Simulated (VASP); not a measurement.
OSZICAR of a VASP run on SiS₂ (sg72):

OSZICAR:
```
       N       E                     dE             d eps       ncg     rms          rms(c)
DAV:   1     0.164177615669E+03    0.16418E+03   -0.10845E+04  1080   0.105E+03
DAV:   2    -0.169893084746E+02   -0.18117E+03   -0.17477E+03  1560   0.208E+02
DAV:   3    -0.320485231072E+02   -0.15059E+02   -0.14958E+02  1304   0.681E+01
DAV:   4    -0.324534526267E+02   -0.40493E+00   -0.40338E+00  1428   0.127E+01
DAV:   5    -0.324653760087E+02   -0.11923E-01   -0.11916E-01  1424   0.212E+00    0.177E+01
DAV:   6    -0.315788537653E+02    0.88652E+00   -0.15301E+00  1280   0.591E+00    0.105E+01
DAV:   7    -0.314481017661E+02    0.13075E+00   -0.12018E+00  1192   0.530E+00    0.278E+00
DAV:   8    -0.314440851101E+02    0.40167E-02   -0.12530E-01  1260   0.206E+00    0.821E-01
DAV:   9    -0.314440711710E+02    0.13939E-04   -0.46794E-03  1272   0.432E-01    0.454E-01
DAV:  10    -0.314443261557E+02   -0.25498E-03   -0.15613E-03  1412   0.231E-01    0.101E-01
DAV:  11    -0.314443576952E+02   -0.31540E-04   -0.13947E-04  1276   0.808E-02    0.926E-02
DAV:  12    -0.314443576691E+02    0.26128E-07   -0.28396E-05  1272   0.282E-02    0.347E-02
DAV:  13    -0.314443710704E+02   -0.13401E-04   -0.22189E-05  1232   0.300E-02    0.303E-02
DAV:  14    -0.314443705469E+02    0.52350E-06   -0.12478E-06  1292   0.722E-03    0.669E-03
DAV:  15    -0.314443704893E+02    0.57581E-07   -0.58038E-07  1252   0.482E-03    0.133E-03
DAV:  16    -0.314443705912E+02   -0.10191E-06   -0.58109E-08  1288   0.154E-03    0.622E-04
DAV:  17    -0.314443705870E+02    0.42105E-08   -0.46829E-09   816   0.421E-04
   1 F= -.31444371E+02 E0= -.31444371E+02  d E =-.314444E+02
       N       E                     dE             d eps       ncg     rms          rms(c)
DAV:   1    -0.314443856615E+02   -0.15070E-04   -0.15175E-03  1104   0.203E-01    0.231E-02
DAV:   2    -0.314443926651E+02   -0.70036E-05   -0.89016E-05  1480   0.550E-02    0.882E-03
DAV:   3    -0.314443921103E+02    0.55483E-06   -0.16109E-06  1476   0.863E-03    0.707E-03
DAV:   4    -0.314443917642E+02    0.34610E-06   -0.78844E-07  1228   0.492E-03    0.319E-03
DAV:   5    -0.314443917131E+02    0.51064E-07   -0.11487E-07  1280   0.212E-03    0.101E-03
DAV:   6    -0.314443916596E+02    0.53521E-07   -0.21590E-08   816   0.832E-04    0.600E-04
DAV:   7    -0.314443916649E+02   -0.52846E-08   -0.52458E-09   620   0.521E-04
   2 F= -.31444392E+02 E0= -.31444392E+02  d E =-.210778E-04
       N       E                     dE             d eps       ncg     rms          rms(c)
DAV:   1    -0.314444029498E+02   -0.11290E-04   -0.96000E-04  1100   0.157E-01    0.106E-02
DAV:   2    -0.314444075441E+02   -0.45943E-05   -0.52642E-05  1464   0.416E-02    0.642E-03
DAV:   3    -0.314444073754E+02    0.16876E-06   -0.58929E-07  1560   0.530E-03    0.569E-03
DAV:   4    -0.314444072663E+02    0.10909E-06   -0.33116E-07  1336   0.313E-03    0.294E-03
DAV:   5    -0.314444072647E+02    0.16307E-08   -0.11427E-07  1444   0.175E-03    0.477E-04
DAV:   6    -0.314444072653E+02   -0.66984E-09   -0.27938E-09   644   0.368E-04
   3 F= -.31444407E+02 E0= -.31444407E+02  d E =-.156005E-04
       N       E                     dE             d eps       ncg     rms          rms(c)
DAV:   1    -0.314439053400E+02    0.50192E-03   -0.12991E-01  1084   0.182E+00    0.124E-01
DAV:   2    -0.314445260507E+02   -0.62071E-03   -0.71284E-03  1460   0.484E-01    0.741E-02
DAV:   3    -0.314445036613E+02    0.22389E-04   -0.80005E-05  1540   0.617E-02    0.658E-02
DAV:   4    -0.314444892659E+02    0.14395E-04   -0.43147E-05  1332   0.357E-02    0.342E-02
DAV:   5    -0.314444891284E+02    0.13757E-06   -0.15601E-05  1460   0.204E-02    0.536E-03
DAV:   6    -0.314444892398E+02   -0.11141E-06   -0.51638E-07  1416   0.440E-03    0.682E-03
DAV:   7    -0.314444891968E+02    0.42916E-07   -0.43804E-08  1184   0.137E-03    0.822E-04
DAV:   8    -0.314444891663E+02    0.30513E-07   -0.22357E-07  1312   0.259E-03    0.154E-03
DAV:   9    -0.314444891674E+02   -0.10200E-08   -0.34718E-08  1160   0.109E-03
   4 F= -.31444489E+02 E0= -.31444489E+02  d E =-.819020E-04
```

Task: Which electronic solver shows in the log?

Result: It is blocked Davidson (ALGO = Normal, or the opening steps of other solvers). The INCAR had ALGO = Normal.

Task: Can the final energy be trusted as converged?

Result: The run converged. It stopped with EDIFF = 1E-8, NELM = 100, NSW = 30 and EDIFFG = -0.001 after 4 ionic steps (PBE GGA, plane waves, VASP's PBE PAW potentials (set 64)). Without a dispersion term in the relaxation, distances and binding between the weakly bound layers, chains or molecules are unreliable, and so is what depends on them.

The compound is SiS2 in the sg72 structure. This run relaxes the ions in a fixed cell. Symmetry was kept, so distortions that lower it aren't found. The start is the result of an earlier pass.
